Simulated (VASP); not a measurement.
```xyz
3
Lattice="0.0000 2.2448 2.3275 2.3520 0.0000 2.3275 2.3520 2.2448 0.0000" Properties=species:S:1:pos:R:3 pbc="T T T"
Li     1.1760     1.1224     1.1638
Li     3.5280     3.3671     3.4913
O      0.0703     0.0000     0.0000
```

The base run (VASP): PBE GGA, plane waves, VASP's PBE PAW potentials (set 64). Run with 520 eV cut-off, 8×8×8 Γ-centred mesh, Gaussian smearing of 0.050 eV, potentials Li_sv O.

The k-point mesh is varied, through both KSPACING and KGAMMA; ΔE counts from the most expensive setting. The base run took about 40 core-seconds. Costs are core time on shared hosts, one run each; read them as rough ratios.

The base run's pressure lies +0.33 GPa from that at 750 eV, an effect of the cut-off.

| setting | cost over the base run | electronic steps | ΔE (meV/atom) | pressure (GPa) |
|---|---|---|---|---|
| KGAMMA = .TRUE., KSPACING = 0.6, KPOINTS file removed | about 1/3 | 13 | 0.9 | 0.84 |
| KGAMMA = .FALSE., KSPACING = 0.5, KPOINTS file removed | about 1/2 | 13 | 0.1 | 0.83 |
| KGAMMA = .TRUE., KSPACING = 0.35, KPOINTS file removed | within a factor of 2 | 13 | 0.0 | 0.83 |
| base run | reference | 13 | 0.0 | 0.83 |
| KGAMMA = .TRUE., KSPACING = 0.25, KPOINTS file removed | within a factor of 2 | 13 | 0.0 | 0.83 |
| KGAMMA = .FALSE., KSPACING = 0.2, KPOINTS file removed | about 6 times | 13 | 0.0 | 0.83 |

Left out are runs that failed, have no time on record or changed the cell.

The compound is Li2O in the antifluorite structure. The cell was not relaxed at this level, it is distorted from the ideal structure.
